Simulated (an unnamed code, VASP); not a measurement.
# TaAu (Ta-Au-Au-Ta stack, (111) layers) in two plane-wave programs, part 2 of 3

One calculation is typed for both programs; each brings its own data sets. How far apart do they land? The cell is taken from a series of runs on this material, whose earlier steps may have relaxed, scaled, displaced or heated it; both programs get it as it stands.

VASP 6.6.1 and the unnamed code.

So far: The structure; the unnamed code: zone-centre phonons, LDA.

## (3) VASP: zone-centre phonons, LDA

Level of this step: LDA; plane waves and PAW (Ta_pv, Au) (VASP).

The same cell, functional (in two slightly different forms), mesh and smearing now go to VASP, with its own data sets.

Lines of VASP's logs that name or quote its potential files are left out.

INCAR

```
SYSTEM = TaAu
PREC = Accurate
ENCUT = 500
EDIFF = 1E-08
NELM = 120
ISMEAR = 1
SIGMA = 0.2
LREAL = .FALSE.
ALGO = Normal
GGA = PW92
NBANDS = 28
LASPH = .TRUE.
LORBIT = 11
LWAVE = .FALSE.
LCHARG = .FALSE.
ISIF = 2
IBRION = 8
GGA_COMPAT = .FALSE.
NELMDL = -8
KPAR = 2
```

POSCAR

```
TaAu
1.0
    2.8170716380      0.0000000000      0.0000000000
   -1.4085358190      2.4396556028      0.0000000000
    0.0000000000      0.0000000000     37.9335366104
Ta Au
2 2
Direct
    0.0000000000      0.0000000000      0.1449549804
    0.0000000000      0.0000000000      0.3313193566
    0.3333333333      0.6666666667      0.2057671445
    0.6666666667      0.3333333333      0.2705071925
```

KPOINTS

```
Automatic mesh
0
Gamma
6 6 1
0 0 0
```

PAW data sets: Ta_pv and Au (LDA family, release 64).

On the command line:

```console
mpirun -np 2 vasp_std
```

The log of the run:

```text
[banner, memory and clock lines left out]
running    2 mpi-ranks, on    1 nodes
 distrk:  each k-point on    1 cores,    2 groups
 distr:  one band on    1 cores,    1 groups

 POSCAR found type information on POSCAR TaAu
 POSCAR found :  2 types and       4 ions
|                                                                             |
|               ----> ADVICE to this user running VASP <----                  |
|                                                                             |
|     You enforced a specific xc type in the INCAR file but a different       |
|     [... a line on the potential file left out ...]
|     I HOPE YOU KNOW WHAT YOU ARE DOING!                                     |
|                                                                             |

 LDA part: xc-table for (Slater(with rela. corr.)+PW92), standard interpolation
 POSCAR, INCAR and KPOINTS ok, starting setup
 FFT: planning ... GRIDC
 FFT: planning ... GRID_SOFT
 FFT: planning ... GRID
 WAVECAR not read
 entering main loop
       N       E                     dE             d eps       ncg     rms          rms(c)
DAV:   1     0.298511632137E+03    0.29851E+03   -0.21376E+04   472   0.125E+03
DAV:   2    -0.206320113777E+02   -0.31914E+03   -0.31180E+03   500   0.288E+02
DAV:   3    -0.347997359117E+02   -0.14168E+02   -0.13742E+02   468   0.582E+01
DAV:   4    -0.352922061047E+02   -0.49247E+00   -0.48272E+00   572   0.953E+00
DAV:   5    -0.353035927476E+02   -0.11387E-01   -0.10743E-01   496   0.128E+00
DAV:   6    -0.353046285206E+02   -0.10358E-02   -0.97611E-03   596   0.262E-01
DAV:   7    -0.353046468185E+02   -0.18298E-04   -0.18293E-04   524   0.415E-02
DAV:   8    -0.353046476137E+02   -0.79511E-06   -0.79503E-06   604   0.670E-03    0.232E+01
DAV:   9    -0.369398881015E+02   -0.16352E+01   -0.78411E+01   468   0.457E+01    0.282E+01
DAV:  10    -0.329478883443E+02    0.39920E+01   -0.13510E+01   460   0.154E+01    0.152E+01
DAV:  11    -0.328181883191E+02    0.12970E+00   -0.20542E+01   452   0.205E+01    0.606E+00
DAV:  12    -0.317489790310E+02    0.10692E+01   -0.10324E+01   460   0.153E+01    0.355E+00
DAV:  13    -0.316484864477E+02    0.10049E+00   -0.67510E-01   448   0.404E+00    0.135E+00
DAV:  14    -0.316486328586E+02   -0.14641E-03   -0.32013E-02   468   0.804E-01    0.931E-01
[...]
DAV:  28    -0.316469922045E+02   -0.14076E-05   -0.15153E-07   420   0.184E-03    0.470E-04
DAV:  29    -0.316469927905E+02   -0.58597E-06   -0.35586E-08   348   0.907E-04    0.256E-04
DAV:  30    -0.316469929817E+02   -0.19119E-06   -0.46493E-09   264   0.418E-04    0.159E-04
DAV:  31    -0.316469931974E+02   -0.21576E-06   -0.32672E-09   260   0.170E-04    0.696E-05
DAV:  32    -0.316469932985E+02   -0.10103E-06   -0.88950E-10   236   0.107E-04    0.867E-05
DAV:  33    -0.316469933726E+02   -0.74116E-07   -0.13800E-09   244   0.128E-04    0.478E-05
DAV:  34    -0.316469933871E+02   -0.14508E-07    0.13427E-11   232   0.559E-05    0.576E-06
DAV:  35    -0.316469933921E+02   -0.49981E-08    0.88941E-11   216   0.281E-05
   1 F= -.31646993E+02 E0= -.31654929E+02  d E =0.238061E-01
 Linear response reoptimize wavefunctions to high precision
DAV:   1    -0.316469933956E+02   -0.35125E-08    0.12764E-10   216   0.156E-05
DAV:   2    -0.316469933958E+02   -0.19645E-09    0.15594E-10   208   0.749E-06
DAV:   3    -0.316469933956E+02    0.18190E-09    0.13580E-10   204   0.477E-06
 Linear response DOF=           4
 Linear response progress:
  Degree of freedom:   1/  4
       N       E                     dE             d eps       ncg     rms          rms(c)
RMM:   1    -0.111959708713E+00   -0.11196E+00    0.13874E+01  1135   0.210E+01
RMM:   2    -0.142476172683E+00   -0.30516E-01   -0.35464E-02  1696   0.116E+00    0.126E-01
RMM:   3    -0.141421809604E+00    0.10544E-02   -0.37019E-03  1980   0.274E-01    0.568E-02
RMM:   4    -0.140626786912E+00    0.79502E-03   -0.57113E-04  2214   0.113E-01    0.311E-02
RMM:   5    -0.140429916780E+00    0.19687E-03   -0.48918E-05  2226   0.321E-02    0.299E-02
RMM:   6    -0.140396645204E+00    0.33272E-04   -0.45458E-05  1963   0.234E-02    0.334E-02
RMM:   7    -0.140218242019E+00    0.17840E-03   -0.94784E-06  1939   0.134E-02    0.200E-03
RMM:   8    -0.140223825069E+00   -0.55830E-05   -0.23172E-06  2335   0.477E-03    0.722E-04
RMM:   9    -0.140225792742E+00   -0.19677E-05   -0.72114E-08  2321   0.161E-03    0.545E-04
RMM:  10    -0.140226633339E+00   -0.84060E-06   -0.50784E-07  2201   0.864E-04    0.228E-04
RMM:  11    -0.140226565594E+00    0.67744E-07   -0.14991E-07  2291   0.474E-04    0.756E-05
RMM:  12    -0.140226709506E+00   -0.14391E-06   -0.18929E-07  2318   0.249E-04    0.346E-05
RMM:  13    -0.140226718591E+00   -0.90847E-08   -0.51972E-08  2323   0.143E-04    0.126E-05
 first order change of Fermi-energy   0.21753E-03
 force on displaced ion       1 direction 1 :  -1.686   0.002   0.000
 Linear response progress:
  Degree of freedom:   2/  4
       N       E                     dE             d eps       ncg     rms          rms(c)
RMM:   1    -0.262572170477E+00   -0.26257E+00    0.11713E+01   408   0.205E+01
RMM:   2    -0.295969075997E+00   -0.33397E-01   -0.50987E-02   590   0.131E+00    0.168E-01
RMM:   3    -0.296262065059E+00   -0.29299E-03   -0.44976E-03   638   0.257E-01    0.132E-01
RMM:   4    -0.299448122704E+00   -0.31861E-02   -0.10218E-03   647   0.114E-01    0.310E-01
RMM:   5    -0.296364212925E+00    0.30839E-02   -0.44761E-04   641   0.801E-02    0.791E-02
RMM:   6    -0.296078293162E+00    0.28592E-03   -0.26732E-04   637   0.703E-02    0.607E-02
RMM:   7    -0.295929272539E+00    0.14902E-03   -0.60657E-05   641   0.334E-02    0.102E-02
RMM:   8    -0.295878211929E+00    0.51061E-04   -0.14884E-05   714   0.156E-02    0.526E-03
RMM:   9    -0.295882733212E+00   -0.45213E-05   -0.50898E-06   729   0.518E-03    0.187E-03
RMM:  10    -0.295884158860E+00   -0.14256E-05   -0.15015E-06   739   0.249E-03    0.639E-04
RMM:  11    -0.295884962481E+00   -0.80362E-06   -0.24687E-07   744   0.101E-03    0.274E-04
RMM:  12    -0.295885515836E+00   -0.55335E-06   -0.37283E-07   770   0.448E-04    0.883E-05
RMM:  13    -0.295885524239E+00   -0.84029E-08   -0.18612E-07   738   0.203E-04    0.435E-05
RMM:  14    -0.295885391387E+00    0.13285E-06   -0.25064E-07   745   0.128E-04    0.318E-05
RMM:  15    -0.295885425917E+00   -0.34529E-07   -0.67101E-08   702   0.968E-05    0.284E-05
RMM:  16    -0.295885498314E+00   -0.72397E-07    0.17407E-08   740   0.817E-05    0.160E-05
RMM:  17    -0.295885461678E+00    0.36635E-07    0.30048E-09   723   0.440E-05    0.520E-06
RMM:  18    -0.295885457506E+00    0.41718E-08   -0.81473E-09   730   0.210E-05    0.328E-06
 first order change of Fermi-energy   0.54810E-01
 force on displaced ion       1 direction 3 :  -0.000  -0.000  -6.127
 Linear response progress:
  Degree of freedom:   3/  4
       N       E                     dE             d eps       ncg     rms          rms(c)
RMM:   1    -0.269829267766E+00   -0.26983E+00   -0.24151E-01  1962   0.267E+00
RMM:   2    -0.267457038108E+00    0.23722E-02   -0.12219E-02  1641   0.503E-01    0.115E-01
RMM:   3    -0.266731740946E+00    0.72530E-03   -0.50133E-04  1827   0.102E-01    0.603E-02
RMM:   4    -0.266342740656E+00    0.38900E-03   -0.91212E-04  1973   0.117E-01    0.201E-02
RMM:   5    -0.266346088047E+00   -0.33474E-05   -0.14190E-05  1857   0.174E-02    0.210E-02
RMM:   6    -0.266328065599E+00    0.18022E-04   -0.79439E-06  1824   0.114E-02    0.109E-02
RMM:   7    -0.266252489370E+00    0.75576E-04   -0.48766E-06  1759   0.984E-03    0.865E-04
RMM:   8    -0.266246597403E+00    0.58920E-05   -0.15912E-07  1897   0.212E-03    0.548E-04
RMM:   9    -0.266245809888E+00    0.78751E-06   -0.19751E-07  1966   0.603E-04    0.299E-04
RMM:  10    -0.266243145135E+00    0.26648E-05   -0.30448E-08  1948   0.321E-04    0.493E-05
RMM:  11    -0.266242933811E+00    0.21132E-06    0.18814E-08  2039   0.957E-05    0.321E-05
RMM:  12    -0.266242855128E+00    0.78682E-07    0.27248E-08  1991   0.343E-05    0.187E-05
RMM:  13    -0.266242706098E+00    0.14903E-06    0.12528E-08  2023   0.209E-05    0.474E-06
RMM:  14    -0.266242700620E+00    0.54783E-08    0.23249E-09  2036   0.801E-06    0.206E-06
 first order change of Fermi-energy  -0.61920E-04
 force on displaced ion       3 direction 1 :  -1.311   0.001   0.001
 Linear response progress:
  Degree of freedom:   4/  4
       N       E                     dE             d eps       ncg     rms          rms(c)
RMM:   1    -0.362653948556E+00   -0.36265E+00   -0.24760E-01   744   0.285E+00
RMM:   2    -0.357992100378E+00    0.46618E-02   -0.15036E-02   568   0.570E-01    0.193E-01
RMM:   3    -0.357936027497E+00    0.56073E-04   -0.94409E-04   599   0.152E-01    0.127E-01
RMM:   4    -0.364351976921E+00   -0.64159E-02   -0.56006E-04   667   0.148E-01    0.446E-01
RMM:   5    -0.358188895371E+00    0.61631E-02   -0.60522E-04   621   0.843E-02    0.129E-01
RMM:   6    -0.357919620711E+00    0.26927E-03   -0.30783E-04   642   0.638E-02    0.623E-02
RMM:   7    -0.357856136327E+00    0.63484E-04   -0.97871E-05   619   0.411E-02    0.106E-02
RMM:   8    -0.357856080071E+00    0.56256E-07   -0.18190E-05   639   0.154E-02    0.827E-03
RMM:   9    -0.357835758299E+00    0.20322E-04   -0.19840E-06   629   0.621E-03    0.175E-03
RMM:  10    -0.357827680973E+00    0.80773E-05   -0.25728E-07   694   0.199E-03    0.407E-04
RMM:  11    -0.357826446523E+00    0.12344E-05   -0.12491E-07   657   0.669E-04    0.206E-04
RMM:  12    -0.357826069906E+00    0.37662E-06   -0.20792E-08   691   0.213E-04    0.538E-05
RMM:  13    -0.357826047335E+00    0.22571E-07   -0.42733E-09   687   0.752E-05    0.281E-05
RMM:  14    -0.357826145247E+00   -0.97912E-07    0.54675E-09   681   0.362E-05    0.156E-05
RMM:  15    -0.357826126933E+00    0.18314E-07    0.82129E-09   703   0.215E-05    0.107E-05
RMM:  16    -0.357826070149E+00    0.56784E-07    0.27364E-09   709   0.377E-05    0.403E-06
RMM:  17    -0.357826077102E+00   -0.69531E-08    0.95858E-09   688   0.149E-05    0.261E-06
 first order change of Fermi-energy  -0.12241E+00
 force on displaced ion       3 direction 3 :   0.000   0.000  -8.663
 Linear response finished
```

(Part 2 of 3 ends here.)

[Lines on the potential files, build, host, timing and source positions are cut from VASP's logs without a mark.]

[Logs are printed without paths, hosts, clocks, repeated set-up lines and the standing remarks that a program may print on its own settings, such as how far it seeks lower states.]

[Hosts, paths, dates, database ids (printed as entryN), source tags and the programs' standing remarks are cut or masked in the printed files.]

[VASP runs that did not converge can be left out without a line of their own.]
